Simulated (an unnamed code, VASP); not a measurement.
# Cross-check of SnO2 between VASP and the unnamed code

One calculation is typed for both programs; each brings its own data sets. How far apart do they land? The cell is taken from a series of runs on this material, whose earlier steps may have relaxed, scaled, displaced or heated it; both programs get it as it stands.

Calculated with the unnamed code; plane waves, with VASP 6.6.1 beside it; PBE.

## (1) Starting point

The cell holds 3 atoms: 1 Sn and 2 O. Cell: a = 3.163 Å, b = 3.117 Å, c = 28.700 Å, α = 90.0°, β = 90.0°, γ = 120.5°. Vacuum lies along c.

## (2) the unnamed code: zone-centre phonons, PBE, pair 1

The unnamed code runs on its PAW soft_1 files.

Second derivatives magnify differences that forces hide, and they need a tight electronic threshold.

input.yaml

```yaml
crystal:
  lattice:
    - [3.1634545417, 0.0, 0.0]
    - [-1.5817272708, 2.6859137224, 0.0]
    - [0.0, 0.0, 28.7]
  atoms:
    - { symbol: Sn, position: [0.3325572542, 0.6651145085, 0.3484320557] }
    - { symbol: O, position: [0.6670547062, 0.3341094125, 0.391210275] }
    - { symbol: O, position: [0.6670547062, 0.3341094125, 0.3056538365] }
  periodic: [true, true, false]
kpoints:
  mp_grid: { grid: [12, 12, 1] }
hamiltonian:
  xc: pbe
  pseudopotentials: { kind: paw, paw: { folder: soft_1 } }
scf:
  occupations: { method: fixed }
output:
  eigenvalues: true
phonons:
  method: dfpt
```

Run with:

```
dft run input.yaml --threads 4 --pin off --max-ram 16384MiB --backend cpu --events-out ev --progress --plain --runs-dir out
```

Numbers of over 12 decimals in the logs are rounded to 6 here.

What it wrote:

```text
Warning: crystal.symmetry: narrowed to the stabiliser of the run's FFT grids — unitary ops 4 → 2. A phonons.method: dfpt run fills in the rows of the dynamical matrix that it does not solve by its symmetry operations, which is exact only for operations that map its FFT grids onto themselves: filled in by any other, the frequencies could depend on the order in which like atoms are typed, or, by more than the grids' own error, on where the crystal sits among the grids' points. Excluded: 2 operations. The run can therefore solve more perturbations, solve them on more k-points, or both, and cost more. [rest of the remark cut]
Engine: dft, aarch64-unknown-linux-gnu
Pseudopotentials: kind: paw
Pseudopotential: Sn, paw, valence charge 14, recommended cutoff 420 eV (normal), soft_1/Sn.paw
Pseudopotential: O, paw, valence charge 6, recommended cutoff 420 eV (normal), soft_1/O.paw
Functional definition: PBE
  parameter kappa = 0.804
  parameter beta = 0.066725
  exchange = pbe_x(kappa = kappa, mu = beta*pi^2/3)
  correlation = pbe_c(beta = beta)
Crystal: 3 atoms, lattice volume = 243.857 Å³
Basis set: ecut = 420 eV, 4715 PW (Γ), exchange–correlation on 48×48×384 points (8 copies of the dense FFT grid, shifted against one another)
Bands: 17, of which v1, the nominal top of the filled ones, is band 13 counted from 1 (12 counted from 0)
Symmetry: 4 space group operations
k-points: 43 of 144 (irreducible under 2 space group operations, time reversal used)
Non-local potential: Sn, projectors of the file, l = 0: 2, l = 1: 2, l = 2: 2, l = 3: 1
Non-local potential: O, projectors of the file, l = 0: 2, l = 1: 2, l = 2: 1
PAW form: soft (Blöchl's): semilocal exchange-correlation on the pseudo side does not see the compensation charge
PAW one-centre angular grid: Sn, 590 points (default); XC on 64 Gauss nodes
PAW one-centre angular grid: O, 110 points (default); XC on 64 Gauss nodes
Initial density: superposition of atomic densities (neutral atoms: chi_scale 0, normalization atom)
Initial wavefunctions: pseudopotential atomic-orbital guess
Functional: x = pbe(κ = 0.804, μ = 0.219515), c = pbe(β = 0.066725)
SCF iter   1: F=—  HF=-7160.103160 eV  |F-HF|=—  |Δ(HF+E_count)|=         —  Δρ=6.16e-2  dr2=1.13e1  ethr=3.10e-3  ⟨swp⟩=7.4  Hψ=4416  notcnv=0  defer=85
preconditioner: auto → none  [insulator: Δε(μ)=2.305 eV  Ē_g=18.482 eV  n_scr=16 (ndim 8)  ℏωp=12.1 eV  f_vac=0.800  ε∞_Penn≈1.4]
SCF iter   2: F=—  HF=-7158.612994 eV  |F-HF|=—  |Δ(HF+E_count)|=    1.49e0  Δρ=5.37e-2  dr2=5.72e0  ethr=3.10e-3  ⟨swp⟩=5.5  Hψ=2913  notcnv=0  defer=84
SCF iter   3: F=—  HF=-7157.155346 eV  |F-HF|=—  |Δ(HF+E_count)|=    1.46e0  Δρ=1.00e-2  dr2=1.17e-1  ethr=3.10e-3  ⟨swp⟩=5.1  Hψ=2565  notcnv=0  defer=83
SCF iter   4: F=—  HF=-7157.142028 eV  |F-HF|=—  |Δ(HF+E_count)|=   1.33e-2  Δρ=1.76e-3  dr2=1.17e-2  ethr=4.52e-4  ⟨swp⟩=3.7  Hψ=1916  notcnv=0  defer=85
SCF iter   5: F=—  HF=-7157.137659 eV  |F-HF|=—  |Δ(HF+E_count)|=   4.37e-3  Δρ=6.03e-4  dr2=7.08e-4  ethr=4.50e-5  ⟨swp⟩=3.7  Hψ=1638  notcnv=0  defer=85
SCF iter   6: F=—  HF=-7157.137467 eV  |F-HF|=—  |Δ(HF+E_count)|=   1.93e-4  Δρ=1.82e-4  dr2=5.94e-5  ethr=2.72e-6  ⟨swp⟩=3.4  Hψ=1755  notcnv=0  defer=86
SCF iter   7: F=—  HF=-7157.137460 eV  |F-HF|=—  |Δ(HF+E_count)|=   6.92e-6  Δρ=4.69e-5  dr2=3.11e-6  ethr=2.29e-7  ⟨swp⟩=3.1  Hψ=1633  notcnv=0  defer=86
SCF iter   8: F=—  HF=-7157.137460 eV  |F-HF|=—  |Δ(HF+E_count)|=   2.64e-7  Δρ=7.42e-6  dr2=8.44e-8  ethr=1.19e-8  ⟨swp⟩=2.9  Hψ=1655  notcnv=0  defer=84
SCF iter   9: F=—  HF=-7157.137461 eV  |F-HF|=—  |Δ(HF+E_count)|=   1.40e-6  Δρ=7.22e-7  dr2=8.90e-10  ethr=3.24e-10  ⟨swp⟩=3.7  Hψ=1637  notcnv=0  defer=83
SCF iter  10: F=-7157.137461 eV  HF=-7157.137461 eV  |F-HF|=7.28e-12  |Δ(HF+E_count)|=  7.59e-10  Δρ=1.47e-7  dr2=2.87e-11  ethr=1.00e-12  ⟨swp⟩=24.1  Hψ=9171  notcnv=0
SCF 1 converged in 10 iterations: F = -7157.137461 eV  dr2 = 2.87e-11
  greatest PAW one-centre occupation: 0.994 electrons in one spin orbital (limit 2), on the Sn atom at site 0 (counted from 0), in its partial waves of l = 2
DFPT response loops at Γ: preconditioner auto → none (the input reference at scf.mixing.eps_inf says where Resta's filter doesn't serve); β = 0.50; Broyden in place of MSR1
SCF converged after 10 iterations
Free energy (F): -7157.137461 eV
Harris-Foulkes:  -7157.137461 eV  (|F-HF|=7.28e-12)
Internal energy: -7157.137461 eV  (E = F + TS)
E sigma→0 (E₀):  -7157.137461 eV
Fermi energy:    -8.380403 eV
--- Per-component energies (eV) ---
  E_band       = -524.698807
  E_kinetic    = 502.393279
  E_local      = -45234.892760  (includes V_loc(G=0)·N_el)
  E_nonlocal   = 249.249725
  E_hartree    = 22315.950079
  E_xc         = -267.164621
  E_vxc        = -260.734332  (∫ρ·V_xc dr)
  E_paw        = -4696.549883  (= ΣΔE_a)
  E_vpaw       = -412.616247  (= ΣTr[D̂ρ^β])
  E_aug_tail   = 0.001693  (compensation charges beyond the density's cutoff)
  E_ewald      = 19973.875025
  E_smearing   = -0.000000  (= −TS)
  E_closure    = -0.000000  (closes the sum)
  Σ components = -7157.137461   (vs F -7157.137461, Δ=0.00e0)
--- Band table (eV; the first three rows and the last of 43) ---
  k-point 0: bands = [... 9 lower, -9.7809, -9.2762, -9.2093, -9.0136, -7.8607, -2.8950, -0.3488, -0.1093]
  k-point 1: bands = [... 9 lower, -9.9666, -9.4674, -9.2897, -8.9747, -7.4495, -2.5634, -0.2254, 0.0331]
  k-point 2: bands = [... 9 lower, -10.2230, -10.0774, -9.3264, -8.8711, -6.7005, -1.7496, -0.2411, 0.2253]
  k-point 42: bands = [... 9 lower, -11.5799, -11.4409, -9.9512, -8.4516, -4.5279, -3.0291, 0.9464, 1.2070]
--- Phonons (Γ-DFPT): 9 representative perturbations + reference, on 43 of 144 k-points (Σ response iterations 42) ---
  ASR residual: 1.900e-4 → 0.000e0 eV/Å²; symmetrization residual: 1.372e-5 eV/Å²
  The last average, over the group as it would stand without the narrowing to the FFT grids, took up to 3.814e-6 eV/Å² of the zone centre's force constants
  ASR residual per site (eV/Å²): 1.90e-4 1.44e-5 7.16e-6
  Γ frequencies (cm⁻¹): -132.32 -97.69 0.00 0.00 0.00 307.39 316.30 499.01 617.10
  non-analytic LO–TO correction: not included (Born effective charges unavailable; polar crystals: no LO–TO splitting at Γ)
```

Run time: 48 s. Hardware: 4 threads of Arm Neoverse V1, shared host; peak memory 0.97 GiB.

## (3) VASP: zone-centre phonons, PBE, pair 1

The same cell, functional and mesh now go to VASP, with its own data sets.

Lines of VASP's logs that name or quote its potential files are left out.

INCAR

```
SYSTEM = SnO2
PREC = Accurate
ENCUT = 600
EDIFF = 1E-08
NELM = 120
ISMEAR = 0
SIGMA = 0.01
LREAL = .FALSE.
ALGO = Normal
GGA = PE
NBANDS = 19
LORBIT = 11
LWAVE = .FALSE.
LCHARG = .FALSE.
ISIF = 2
IBRION = 8
LASPH = .TRUE.
GGA_COMPAT = .FALSE.
EFERMI = MIDGAP
NELMDL = -8
KPAR = 2
```

POSCAR

```
SnO2
1.0
    3.1634545417      0.0000000000      0.0000000000
   -1.5817272708      2.6859137224      0.0000000000
    0.0000000000      0.0000000000     28.7000000000
Sn O
1 2
Direct
    0.3325572542      0.6651145085      0.3484320557
    0.6670547062      0.3341094125      0.3912102749
    0.6670547062      0.3341094125      0.3056538364
```

KPOINTS

```
Automatic mesh
0
Gamma
12 12 1
0 0 0
```

Potentials, in the order of the species: Sn_d and O (PBE family, release 64).

Run with:

```
mpirun -np 2 vasp_std
```

What it wrote:

```text
[banner, memory and clock lines left out]
running    2 mpi-ranks, on    1 nodes
 distrk:  each k-point on    1 cores,    2 groups
 distr:  one band on    1 cores,    1 groups

 POSCAR found type information on POSCAR SnO
 POSCAR found :  2 types and       3 ions
 LDA part: xc-table for (Slater+PW92), standard interpolation
 POSCAR, INCAR and KPOINTS ok, starting setup
 FFT: planning ... GRIDC
 FFT: planning ... GRID_SOFT
 FFT: planning ... GRID
 WAVECAR not read
 entering main loop
       N       E                     dE             d eps       ncg     rms          rms(c)
DAV:   1     0.255368275794E+03    0.25537E+03   -0.12337E+04  1786   0.125E+03
DAV:   2     0.187075325416E+02   -0.23666E+03   -0.22836E+03  2263   0.286E+02
DAV:   3    -0.185595583124E+02   -0.37267E+02   -0.36915E+02  1934   0.135E+02
DAV:   4    -0.197008262184E+02   -0.11413E+01   -0.11404E+01  2340   0.294E+01
DAV:   5    -0.197203629674E+02   -0.19537E-01   -0.19535E-01  2219   0.382E+00
DAV:   6    -0.197211646160E+02   -0.80165E-03   -0.80164E-03  2312   0.746E-01
DAV:   7    -0.197212006882E+02   -0.36072E-04   -0.36072E-04  2359   0.125E-01
DAV:   8    -0.197212009062E+02   -0.21810E-06   -0.21805E-06  2278   0.103E-02    0.102E+01
DAV:   9    -0.167807293219E+02    0.29405E+01   -0.15436E+01  2642   0.667E+01    0.435E+00
DAV:  10    -0.167567275222E+02    0.24002E-01   -0.10672E+00  1775   0.794E+00    0.220E+00
DAV:  11    -0.167244915124E+02    0.32236E-01   -0.14976E-01  2259   0.307E+00    0.711E-01
DAV:  12    -0.167192182130E+02    0.52733E-02   -0.18180E-02  2635   0.177E+00    0.152E-01
DAV:  13    -0.167201498811E+02   -0.93167E-03   -0.26345E-03  2067   0.502E-01    0.516E-02
DAV:  14    -0.167203147017E+02   -0.16482E-03   -0.57844E-04  2705   0.289E-01    0.264E-02
[...]
DAV:  21    -0.167207073067E+02   -0.88647E-06   -0.44677E-08  1804   0.101E-03    0.271E-04
DAV:  22    -0.167207076740E+02   -0.36732E-06   -0.22972E-08  1666   0.983E-04    0.922E-05
DAV:  23    -0.167207079754E+02   -0.30147E-06   -0.46290E-09  1761   0.446E-04    0.166E-04
DAV:  24    -0.167207081778E+02   -0.20237E-06   -0.31002E-09  1522   0.318E-04    0.318E-05
DAV:  25    -0.167207083531E+02   -0.17532E-06   -0.13085E-09  1634   0.215E-04    0.844E-05
DAV:  26    -0.167207083916E+02   -0.38464E-07   -0.48407E-10  1718   0.191E-04    0.121E-05
DAV:  27    -0.167207084154E+02   -0.23784E-07    0.52090E-11  1632   0.904E-05    0.626E-06
DAV:  28    -0.167207084252E+02   -0.97998E-08    0.68262E-11  1588   0.663E-05
   1 F= -.16720708E+02 E0= -.16720708E+02  d E =0.000000E+00
 Linear response reoptimize wavefunctions to high precision
DAV:   1    -0.167207084299E+02   -0.47226E-08    0.12219E-10  1552   0.395E-05
DAV:   2    -0.167207084299E+02   -0.23647E-10    0.13360E-10  1516   0.179E-05
 Linear response DOF=           6
 Linear response progress:
  Degree of freedom:   1/  6
       N       E                     dE             d eps       ncg     rms          rms(c)
RMM:   1    -0.199444409793E+00   -0.19944E+00    0.16874E+00  3547   0.173E+01
RMM:   2    -0.205215857506E+00   -0.57714E-02   -0.17332E-02  5095   0.108E+00    0.962E-02
RMM:   3    -0.204886165015E+00    0.32969E-03   -0.14286E-03  5145   0.267E-01    0.529E-02
RMM:   4    -0.204435483388E+00    0.45068E-03   -0.14704E-04  5369   0.923E-02    0.269E-02
RMM:   5    -0.204207783502E+00    0.22770E-03   -0.32104E-05  5384   0.415E-02    0.632E-03
RMM:   6    -0.204204872697E+00    0.29108E-05   -0.46146E-06  5894   0.149E-02    0.277E-03
RMM:   7    -0.204216040402E+00   -0.11168E-04   -0.10521E-06  5760   0.563E-03    0.372E-04
RMM:   8    -0.204215967475E+00    0.72927E-07   -0.52105E-07  5937   0.228E-03    0.321E-04
RMM:   9    -0.204218259858E+00   -0.22924E-05   -0.41866E-07  5859   0.109E-03    0.217E-05
RMM:  10    -0.204218263730E+00   -0.38718E-08   -0.17936E-07  6183   0.563E-04    0.274E-05
RMM:  11    -0.204218359418E+00   -0.95688E-07   -0.14646E-07  6137   0.362E-04    0.135E-05
RMM:  12    -0.204218408373E+00   -0.48955E-07   -0.10392E-07  6100   0.278E-04    0.315E-06
RMM:  13    -0.204218421240E+00   -0.12867E-07   -0.18533E-07  5943   0.239E-04    0.159E-06
RMM:  14    -0.204218426829E+00   -0.55892E-08   -0.16418E-07  5184   0.220E-04    0.129E-06
RMM:  15    -0.204218432681E+00   -0.58521E-08   -0.18842E-07  4689   0.210E-04    0.699E-07
RMM:  16    -0.204218441211E+00   -0.85302E-08   -0.22095E-07  4620   0.204E-04    0.276E-07
[...]
first order change of Fermi-energy  -0.99460E-05
 force on displaced ion       1 direction 1 :  -9.031  -0.003   0.000
 Linear response progress:
  Degree of freedom:   2/  6
       N       E                     dE             d eps       ncg     rms          rms(c)
RMM:   1    -0.198959658234E+00   -0.19896E+00    0.17100E+00  2060   0.172E+01
RMM:   2    -0.204798706083E+00   -0.58390E-02   -0.17534E-02  2968   0.108E+00    0.962E-02
RMM:   3    -0.204458980876E+00    0.33973E-03   -0.14226E-03  3013   0.264E-01    0.531E-02
RMM:   4    -0.204014087919E+00    0.44489E-03   -0.14631E-04  3135   0.906E-02    0.270E-02
RMM:   5    -0.203788907491E+00    0.22518E-03   -0.31679E-05  3145   0.409E-02    0.666E-03
RMM:   6    -0.203782255539E+00    0.66520E-05   -0.37569E-06  3443   0.149E-02    0.311E-03
[...]
RMM:  20    -0.247412001651E+00   -0.59763E-08   -0.11383E-07  3250   0.167E-04    0.636E-07
RMM:  21    -0.247412000147E+00    0.15033E-08   -0.17743E-07  3092   0.165E-04    0.221E-07
RMM:  22    -0.247411999910E+00    0.23784E-09   -0.93545E-08  2877   0.164E-04    0.179E-07
 first order change of Fermi-energy  -0.13574E-02
 force on displaced ion       1 direction 3 :   0.000   0.014 -22.941
 Linear response progress:
  Degree of freedom:   4/  6
       N       E                     dE             d eps       ncg     rms          rms(c)
RMM:   1    -0.365549630806E+00   -0.36555E+00    0.24179E-01  5958   0.380E+00
RMM:   2    -0.354734916717E+00    0.10815E-01   -0.89724E-03  4711   0.102E+00    0.173E-01
RMM:   3    -0.356359676693E+00   -0.16248E-02   -0.12257E-03  5007   0.281E-01    0.944E-02
RMM:   4    -0.357894068548E+00   -0.15344E-02   -0.40229E-04  4773   0.157E-01    0.156E-02
RMM:   5    -0.357838310484E+00    0.55758E-04   -0.35842E-05  5338   0.446E-02    0.462E-03
RMM:   6    -0.357770516453E+00    0.67794E-04   -0.65093E-06  5523   0.177E-02    0.177E-03
RMM:   7    -0.357776563877E+00   -0.60474E-05   -0.15667E-06  5706   0.685E-03    0.917E-04
RMM:   8    -0.357776547769E+00    0.16108E-07    0.77620E-07  5668   0.295E-03    0.390E-04
RMM:   9    -0.357776207213E+00    0.34056E-06   -0.41906E-08  5737   0.128E-03    0.120E-04
RMM:  10    -0.357776553162E+00   -0.34595E-06    0.13784E-07  5833   0.593E-04    0.442E-05
RMM:  11    -0.357776508246E+00    0.44916E-07   -0.41873E-08  5848   0.298E-04    0.140E-05
RMM:  12    -0.357776738111E+00   -0.22987E-06   -0.11457E-07  5869   0.194E-04    0.546E-06
RMM:  13    -0.357776716923E+00    0.21188E-07   -0.12490E-07  6105   0.149E-04    0.132E-06
RMM:  14    -0.357776737290E+00   -0.20367E-07   -0.17986E-07  5502   0.126E-04    0.910E-07
RMM:  15    -0.357776730936E+00    0.63536E-08   -0.26773E-08  4711   0.119E-04    0.308E-07
 first order change of Fermi-energy   0.17440E-03
 force on displaced ion       2 direction 1 :  -1.837  -0.002   0.001
 Linear response progress:
  Degree of freedom:   5/  6
       N       E                     dE             d eps       ncg     rms          rms(c)
RMM:   1    -0.364098366614E+00   -0.36410E+00    0.25245E-01  3469   0.380E+00
RMM:   2    -0.354521113722E+00    0.95773E-02   -0.87851E-03  2730   0.102E+00    0.169E-01
RMM:   3    -0.356176317432E+00   -0.16552E-02   -0.12145E-03  2903   0.280E-01    0.929E-02
RMM:   4    -0.357719239952E+00   -0.15429E-02   -0.39465E-04  2877   0.156E-01    0.184E-02
RMM:   5    -0.357708044633E+00    0.11195E-04   -0.38777E-05  3201   0.446E-02    0.113E-02
RMM:   6    -0.357607038680E+00    0.10101E-03   -0.85347E-06  3180   0.220E-02    0.232E-03
RMM:   7    -0.357604931570E+00    0.21071E-05   -0.16908E-06  3259   0.700E-03    0.127E-03
RMM:   8    -0.357614021911E+00   -0.90903E-05   -0.52771E-07  3120   0.355E-03    0.198E-04
RMM:   9    -0.357612559811E+00    0.14621E-05   -0.27091E-07  3295   0.133E-03    0.929E-05
RMM:  10    -0.357612842821E+00   -0.28301E-06   -0.24005E-07  3349   0.617E-04    0.347E-05
RMM:  11    -0.357612892899E+00   -0.50078E-07   -0.36852E-07  3447   0.327E-04    0.133E-05
RMM:  12    -0.357613109543E+00   -0.21664E-06   -0.24879E-07  3265   0.214E-04    0.874E-06
RMM:  13    -0.357613080979E+00    0.28564E-07   -0.21442E-07  3479   0.167E-04    0.121E-06
RMM:  14    -0.357613074780E+00    0.61987E-08   -0.25267E-07  3379   0.142E-04    0.113E-06
RMM:  15    -0.357613065626E+00    0.91540E-08   -0.26011E-07  2908   0.134E-04    0.260E-07
RMM:  16    -0.357613067770E+00   -0.21433E-08   -0.25196E-07  2579   0.130E-04    0.117E-07
RMM:  17    -0.357613066821E+00    0.94833E-09   -0.23992E-07  2669   0.129E-04    0.145E-07
RMM:  18    -0.357613066168E+00    0.65370E-09   -0.24253E-07  2740   0.129E-04    0.196E-07
RMM:  19    -0.357613066825E+00   -0.65756E-09   -0.23687E-07  2452   0.128E-04    0.839E-08
 first order change of Fermi-energy   0.30941E-01
 force on displaced ion       2 direction 2 :  -0.000  -2.199  -0.214
 Linear response progress:
  Degree of freedom:   6/  6
       N       E                     dE             d eps       ncg     rms          rms(c)
RMM:   1    -0.410705091867E+00   -0.41071E+00    0.22722E-01  3291   0.402E+00
RMM:   2    -0.399743374991E+00    0.10962E-01   -0.13192E-02  2892   0.830E-01    0.206E-01
RMM:   3    -0.400147361982E+00   -0.40399E-03   -0.22973E-03  2996   0.327E-01    0.851E-02
RMM:   4    -0.400533627861E+00   -0.38627E-03   -0.24750E-04  3004   0.125E-01    0.706E-02
RMM:   5    -0.400830785599E+00   -0.29716E-03   -0.21565E-04  3155   0.999E-02    0.248E-02
RMM:   6    -0.401014473973E+00   -0.18369E-03   -0.34319E-05  3259   0.377E-02    0.809E-03
RMM:   7    -0.400916061350E+00    0.98413E-04   -0.38793E-06  3012   0.157E-02    0.153E-03
RMM:   8    -0.400920098033E+00   -0.40367E-05   -0.66617E-07  3036   0.514E-03    0.112E-03
RMM:   9    -0.400903725549E+00    0.16372E-04   -0.10621E-06  3067   0.438E-03    0.502E-04
RMM:  10    -0.400894909772E+00    0.88158E-05   -0.52645E-07  3210   0.247E-03    0.264E-04
RMM:  11    -0.400888063903E+00    0.68459E-05   -0.31665E-07  3280   0.137E-03    0.168E-04
RMM:  12    -0.400886408551E+00    0.16554E-05   -0.10313E-06  3165   0.834E-04    0.667E-05
RMM:  13    -0.400885440018E+00    0.96853E-06   -0.51070E-07  3381   0.542E-04    0.468E-05
RMM:  14    -0.400884744826E+00    0.69519E-06   -0.20417E-07  3163   0.398E-04    0.239E-05
RMM:  15    -0.400884311546E+00    0.43328E-06   -0.22178E-07  3285   0.250E-04    0.139E-05
RMM:  16    -0.400884098076E+00    0.21347E-06   -0.89680E-08  3229   0.227E-04    0.783E-06
RMM:  17    -0.400884027018E+00    0.71058E-07   -0.15231E-07  3326   0.174E-04    0.483E-06
RMM:  18    -0.400883975914E+00    0.51104E-07   -0.19593E-07  3263   0.162E-04    0.243E-06
RMM:  19    -0.400883950952E+00    0.24962E-07   -0.89870E-08  3390   0.137E-04    0.790E-07
RMM:  20    -0.400883946473E+00    0.44793E-08   -0.13187E-07  3408   0.120E-04    0.507E-07
RMM:  21    -0.400883942724E+00    0.37493E-08   -0.13088E-07  3220   0.117E-04    0.291E-07
RMM:  22    -0.400883936299E+00    0.64249E-08   -0.14171E-07  3189   0.115E-04    0.212E-07
RMM:  23    -0.400883935010E+00    0.12887E-08   -0.14368E-07  3140   0.114E-04    0.114E-07
RMM:  24    -0.400883934825E+00    0.18485E-09   -0.13066E-07  2967   0.114E-04    0.529E-08
 first order change of Fermi-energy  -0.87102E+00
 force on displaced ion       2 direction 3 :  -0.000  -0.234 -16.960
 Linear response finished
```

(Continued in part 2 of 2.)

[Lines on the potential files, build, host, timing and source positions are cut from VASP's logs without a mark.]

[Logs are printed without paths, hosts, clocks, repeated set-up lines and the standing remarks that a program may print on its own settings, such as how far it seeks lower states.]

[Hosts, paths, dates, database ids (printed as entryN), source tags and the programs' standing remarks are cut or masked in the printed files.]

[VASP runs that did not converge can be left out without a line of their own.]
